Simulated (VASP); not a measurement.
OSZICAR of a VASP run on Ni₃Si (L1_2):

### OSZICAR
```
       N       E                     dE             d eps       ncg     rms          rms(c)
DAV:   1     0.192450331960E+03    0.19245E+03   -0.14913E+04  3166   0.202E+03
DAV:   2    -0.167699450497E+02   -0.20922E+03   -0.20177E+03  3150   0.361E+02
DAV:   3    -0.270676705618E+02   -0.10298E+02   -0.98985E+01  3466   0.106E+02
DAV:   4    -0.273147839749E+02   -0.24711E+00   -0.24605E+00  3662   0.147E+01
DAV:   5    -0.273236070424E+02   -0.88231E-02   -0.88218E-02  3754   0.268E+00    0.190E+01
DAV:   6    -0.274053221996E+02   -0.81715E-01   -0.57151E+01  3619   0.122E+02    0.176E+01
DAV:   7    -0.236936530695E+02    0.37117E+01   -0.16749E+01  3489   0.684E+01    0.385E+00
DAV:   8    -0.237164158695E+02   -0.22763E-01   -0.89204E-01  4397   0.166E+01    0.301E+00
DAV:   9    -0.236748467165E+02    0.41569E-01   -0.27575E-01  4306   0.198E+01    0.189E+00
DAV:  10    -0.236473492571E+02    0.27497E-01   -0.56929E-02  4506   0.774E+00    0.476E-01
DAV:  11    -0.236458047800E+02    0.15445E-02   -0.84910E-03  3934   0.940E-01    0.131E-01
DAV:  12    -0.236458128180E+02   -0.80381E-05   -0.43712E-04  4219   0.324E-01    0.418E-02
DAV:  13    -0.236457989043E+02    0.13914E-04   -0.68659E-05  3677   0.156E-01    0.182E-02
DAV:  14    -0.236457932852E+02    0.56191E-05   -0.11968E-05  4385   0.736E-02    0.621E-03
DAV:  15    -0.236457932530E+02    0.32241E-07   -0.23301E-06  4450   0.253E-02    0.316E-03
DAV:  16    -0.236457929256E+02    0.32739E-06   -0.46117E-07  3669   0.105E-02    0.869E-04
DAV:  17    -0.236457929173E+02    0.83041E-08   -0.54223E-08  1840   0.257E-03
   1 F= -.23645793E+02 E0= -.23645912E+02  d E =0.357213E-03
```

Task: Which electronic solver shows in the log?

Result: It is blocked Davidson (ALGO = Normal, or the opening steps of other solvers). The INCAR had ALGO = Normal.

Task: How was spin treated?

Result: Without spin polarisation: there is no mag entry.

Task: Can the final energy be trusted as converged?

Result: The calculation finished and met its thresholds. It stopped with EDIFF = 1E-7, NELM = 100 (PBE GGA, plane waves, VASP's PBE PAW potentials (set 64)).

The compound is Ni3Si in the L1_2 structure. This cell was strained or had an atom moved on purpose. The run is not spin-polarised, so no magnetic state was tried.
